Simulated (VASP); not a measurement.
Input for VASP

POSCAR:
```
Te
1
    2.2746000000    -3.9397220000     0.0000000000
    2.2746000000     3.9397220000     0.0000000000
    0.0000000000     0.0000000000     6.0486000000
Te
3
Direct
  0.0200326389   0.2957238897   0.6666670000
  0.7370000000   0.7370000000   0.0000000000
  0.2630000000   0.0000000000   0.3333330000
```

KPOINTS:
```
Automatic mesh
0
Gamma
4 4 3
0 0 0
```

**INCAR**
```
SYSTEM = Te
PREC = Accurate
ENCUT = 400
EDIFF = 1E-3
NELM = 100
ALGO = Normal
LREAL = .FALSE.
LASPH = .TRUE.
ISMEAR = 0
SIGMA = 0.05
GGA = PE
LMAXMIX = 4
LWAVE = .FALSE.
LCHARG = .FALSE.
ISIF = 3
IBRION = 2
NSW = 40
EDIFFG = -0.001
```

POTCAR, in this order: Te (PBE.64 set). Program: vasp_std.

Problem. Does this input run properly? What does VASP do?

Solution. There is a fault: EDIFF is too loose for the force threshold. The run did not converge; its last values are not results. Against the sound run, the energy per atom (σ→0) stays essentially unchanged; the pressure goes up by 0.62 GPa; the largest force rises by 0.045 eV/Å; the volume falls by 0.8 %.

### standard output
```
...
 bond charge predicted
       N       E                     dE             d eps       ncg     rms          rms(c)
DAV:   1    -0.940612462954E+01   -0.45059E-02   -0.64625E-02   681   0.133E+00    0.255E-01
DAV:   2    -0.940481159154E+01    0.13130E-02   -0.25176E-03   721   0.319E-01    0.183E-01
DAV:   3    -0.940427224349E+01    0.53935E-03   -0.65080E-04   711   0.133E-01
  34 F= -.94042722E+01 E0= -.94042722E+01  d E =0.508825E-03
 curvature:  -0.01 expect dE=-0.757E-04 dE for cont linesearch -0.511E-04
 ZBRENT: interpolating
 opt :   2.3741  next Energy=    -9.404769 (dE= 0.120E-04)
 bond charge predicted
       N       E                     dE             d eps       ncg     rms          rms(c)
DAV:   1    -0.940448770498E+01    0.32389E-03   -0.83907E-04   681   0.163E-01    0.109E-01
DAV:   2    -0.940443235316E+01    0.55352E-04   -0.48559E-05   338   0.423E-02
  35 F= -.94044324E+01 E0= -.94044324E+01  d E =0.348716E-03
 curvature:  -0.00 expect dE=-0.879E-05 dE for cont linesearch -0.568E-05
 ZBRENT: accuracy reached
 trial: gam= 0.00000 g(F)=  0.186E-03 g(S)=  0.352E-02 ort =-0.872E-03 (trialstep = 0.563E-01)
 search vector abs. value=  0.370E-02
 bond charge predicted
       N       E                     dE             d eps       ncg     rms          rms(c)
DAV:   1    -0.940456627159E+01   -0.78567E-04   -0.21585E-04   373   0.803E-02    0.597E-02
DAV:   2    -0.940455374510E+01    0.12526E-04   -0.20733E-05   338   0.305E-02
  36 F= -.94045537E+01 E0= -.94045537E+01  d E =-.121392E-03
 ZBRENT: can't locate minimum, use default step
 trial-energy change:   -0.000121  1 .order   -0.000184   -0.000209   -0.000159
 step:   0.2253(harm=  0.2367)  dis= 0.00040  next Energy=    -9.404871 (dE=-0.438E-03)
 bond charge predicted
       N       E                     dE             d eps       ncg     rms          rms(c)
DAV:   1    -0.940504164968E+01   -0.47538E-03   -0.41965E-03   691   0.328E-01    0.926E-02
DAV:   2    -0.940491559666E+01    0.12605E-03   -0.15934E-04   368   0.809E-02
  37 F= -.94049156E+01 E0= -.94049156E+01  d E =-.483244E-03
 curvature:  -0.12 expect dE=-0.278E-03 dE for cont linesearch -0.274E-03
 ZBRENT: increasing intervall
 opt :   0.5632  next Energy=    -9.405946 (dE=-0.151E-02)
 bond charge predicted
       N       E                     dE             d eps       ncg     rms          rms(c)
DAV:   1    -0.940579222186E+01   -0.75057E-03   -0.16100E-02   696   0.644E-01    0.179E-01
DAV:   2    -0.940524017278E+01    0.55205E-03   -0.71041E-04   686   0.163E-01
  38 F= -.94052402E+01 E0= -.94052402E+01  d E =-.807820E-03
 curvature:  -0.44 expect dE=-0.101E-02 dE for cont linesearch -0.863E-03
 ZBRENT: increasing intervall
 opt :   1.2390  next Energy=    -9.406888 (dE=-0.246E-02)
 bond charge predicted
       N       E                     dE             d eps       ncg     rms          rms(c)
DAV:   1    -0.940665842594E+01   -0.86620E-03   -0.65440E-02   691   0.130E+00    0.382E-01
DAV:   2    -0.940429276172E+01    0.23657E-02   -0.29049E-03   676   0.329E-01    0.145E-01
DAV:   3    -0.940332079057E+01    0.97197E-03   -0.12651E-03   736   0.177E-01
  39 F= -.94033208E+01 E0= -.94033208E+01  d E =0.111156E-02
 curvature:  -0.85 expect dE=-0.157E-02 dE for cont linesearch -0.122E-02
 ZBRENT: bracketing found
 ZBRENT: interpolating
 opt :   0.9264  next Energy=    -9.403682 (dE= 0.750E-03)
 bond charge predicted
       N       E                     dE             d eps       ncg     rms          rms(c)
DAV:   1    -0.940483889865E+01   -0.54614E-03   -0.19586E-02   691   0.700E-01    0.178E-01
DAV:   2    -0.940452042988E+01    0.31847E-03   -0.68608E-04   676   0.169E-01
  40 F= -.94045204E+01 E0= -.94045204E+01  d E =-.880767E-04
 curvature:  -0.25 expect dE=-0.208E-02 dE for cont linesearch -0.199E-02
 ZBRENT: interpolating
 opt :   0.6835  next Energy=    -9.405402 (dE=-0.969E-03)
```

File OUTCAR:
```
------------------------ aborting loop because EDIFF is reached ----------------------------------------
  FORCE on cell =-STRESS in cart. coord.  units (eV):
  Direction    XX          YY          ZZ          XY          YZ          ZX
  --------------------------------------------------------------------------------------
  Total        0.4108188      0.3905879      0.4239072     -0.0196573     -0.0164057      0.0320098
  in kB        6.2052204      5.8996424      6.4029134     -0.2969141     -0.2477997      0.4834919
  external PRESSURE =       6.1692587 kB  Pullay stress =       0.0000000 kB
  volume of cell :      106.07
      direct lattice vectors                 reciprocal lattice vectors
     2.283337690 -3.951414817 -0.002016144     0.219287691 -0.126357869  0.000101763
     2.273610297  3.945735110 -0.000718240     0.219603334  0.126898447  0.000082942
    -0.002481461  0.000441203  5.895084517     0.000101753 -0.000027754  0.169632897
 POSITION                                       TOTAL-FORCE (eV/Angst)
 -----------------------------------------------------------------------------------
      0.64622      1.06681      3.93071         0.008591      0.026012     -0.003587
      3.38309      0.00896      5.89150        -0.036143      0.010994      0.002842
      0.64282     -1.03060      1.96516         0.027552     -0.037006      0.000745
 -----------------------------------------------------------------------------------
    total drift:                               -0.000046     -0.000028     -0.000020
  FREE ENERGIE OF THE ION-ELECTRON SYSTEM (eV)
  ---------------------------------------------------
  free  energy   TOTEN  =        -9.4045204299 eV

  energy  without entropy=       -9.4045204299  energy(sigma->0) =       -9.40452043
```
(Selected blocks of OUTCAR.)

To mend it, set EDIFF = 1E-7.

The mended run (PBE GGA, plane waves, VASP's PBE PAW potentials (set 64)) converges, and its OSZICAR ends with
```
  36 F= -.94051204E+01 E0= -.94051204E+01  d E =-.806081E-06
```

The compound is Te in the trig structure. In the starting cell atoms are displaced from their ideal sites.
